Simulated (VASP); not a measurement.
All values below come from PBE GGA, VASP's PBE PAW potentials (set 64) (plane waves; VASP 6.6.1).

VASP input:

**INCAR**
```
# general
SYSTEM     = SnSi62
PREC       = Normal
ENCUT      = 400
LREAL      = Auto
LASPH      = .TRUE.
ISYM       = 0

# electronic loop
EDIFF      = 1E-6
NELM       = 100
NELMIN     = 4
ALGO       = Fast
LMAXMIX    = 4

# smearing
ISMEAR     = 0
SIGMA      = 0.05

# functional
GGA        = PE

# spin
ISPIN      = 2
MAGMOM     = 63*0.0317
NUPDOWN    = 2

# output
LWAVE      = .TRUE.
LCHARG     = .FALSE.
LORBIT     = 11

# other
LHYPERFINE = .TRUE.
```

### POSCAR
```
SnSi62
1
   10.9370747000     0.0000000000     0.0000000000
    0.0000000000    10.9370747000     0.0000000000
    0.0000000000     0.0000000000    10.9370747000
Si Sn
62 1
Direct
  0.4991785151   0.0020956641   0.0020673900
  0.6206917889   0.1324349356   0.1323940597
  0.7471936531   0.2529693457   0.0044837114
  0.8679231838   0.3792940832   0.1323063080
  0.7471259054   0.0045267441   0.2529631255
  0.8676620055   0.1325131741   0.3793761152
  0.9991806078   0.0009338498   0.0009787310
  0.1208563622   0.1270472745   0.1270335413
  0.2469980814   0.2492527802   0.0002598648
  0.3712188492   0.3760021210   0.1236474302
  0.4996173524   0.5004888430   0.0007894063
  0.6241622961   0.6288469897   0.1236893263
  0.7509428285   0.7530236886   0.0002564512
  0.8730615010   0.8793429902   0.1269666714
  0.2471509824   0.0001572829   0.2491443279
  0.3712994861   0.1235781470   0.3759979667
  0.4909299518   0.2584755307   0.2584488507
  0.7417858599   0.5090303986   0.2583544216
  0.8765314788   0.6287450784   0.3759380615
  0.4995223334   0.0006191805   0.5006339801
  0.6240526300   0.1235845924   0.6288653572
  0.7415019419   0.2585116059   0.5091616534
  0.8764260013   0.3759288952   0.6288061467
  0.7509785366   0.0001513458   0.7530150659
  0.8730951559   0.1269385133   0.8793143741
  0.9980956127   0.5009749024   0.0020367784
  0.1232571693   0.6275026639   0.1238624750
  0.2504899391   0.7496602269   0.9980331702
  0.3727321030   0.8768638769   0.1238781903
  0.9957853298   0.2530219629   0.2530418995
  0.1243003669   0.3758075500   0.3758791098
  0.2469354607   0.5010927542   0.2480259401
  0.3810655201   0.6192162028   0.3678657500
  0.4992487779   0.7533083859   0.2480601213
  0.6244125331   0.8760531523   0.3759000754
  0.9979401826   0.0021973428   0.5009996901
  0.1232059357   0.1238608554   0.6275395273
  0.2469047309   0.2479437027   0.5010649558
  0.3810819951   0.3676372424   0.6191030746
  0.6324318957   0.6191572349   0.6190402184
  0.7522265605   0.7532062991   0.5009106725
  0.8762371387   0.8768520106   0.6274470384
  0.2504143164   0.9979422437   0.7497760423
  0.3726135176   0.1239521531   0.8769349426
  0.4991562870   0.2480545248   0.7532779153
  0.6243838757   0.3758192252   0.8760474897
  0.7520668226   0.5009903916   0.7532048717
  0.8762281694   0.6275228961   0.8768271812
  0.9998794988   0.7530072138   0.2491562688
  0.1251522771   0.8749243588   0.3754652509
  0.9994617502   0.5004842941   0.5006112273
  0.1272873616   0.6237404518   0.6237688169
  0.2549339895   0.7451011178   0.4979794892
  0.3762616222   0.8727760514   0.6237852934
  0.9998677947   0.2491332195   0.7530461043
  0.1252542059   0.3756250069   0.8747073704
  0.2552488536   0.4979551362   0.7448768531
  0.3764207334   0.6237072506   0.8727963092
  0.5021370568   0.7449149724   0.7449227012
  0.6245467650   0.8748531562   0.8748107044
  0.0021806155   0.7497417433   0.7497088355
  0.1247307262   0.8754796065   0.8755543003
  0.5596352204   0.4403245655   0.4405160074
```

**KPOINTS**
```
Automatic mesh
0
Gamma
1 1 1
0 0 0
```

POTCAR, in this order: Si Sn (PBE.64 set). Program: vasp_gam. Read from the step before: WAVECAR.

The supercell is sampled at Γ alone, which is coarse: total energies, pressure and levels can be off, energies of defects by several tenths of an eV.

**Question.** Estimate the energy per atom (σ→0).

**Answer.** 
```
Item                           Result
---------------------  --------------
energy per atom (σ→0)  -5256 meV/atom
```

**OSZICAR**
```
       N       E                     dE             d eps       ncg     rms          rms(c)
DAV:   1    -0.331112409362E+03   -0.33111E+03   -0.23726E-05   840   0.109E-02    0.395E-03
RMM:   2    -0.331112409186E+03    0.17640E-06   -0.15932E-06   396   0.237E-03    0.176E-03
RMM:   3    -0.331112409170E+03    0.15538E-07   -0.56398E-07   412   0.129E-03    0.819E-04
RMM:   4    -0.331112409182E+03   -0.11518E-07   -0.11842E-07   314   0.703E-04
   1 F= -.33111241E+03 E0= -.33111235E+03  d E =-.114040E-03  mag=     2.0000
```

The cell is a supercell with a defect, built from Si (diamond): Sn_Si-vac_Si.
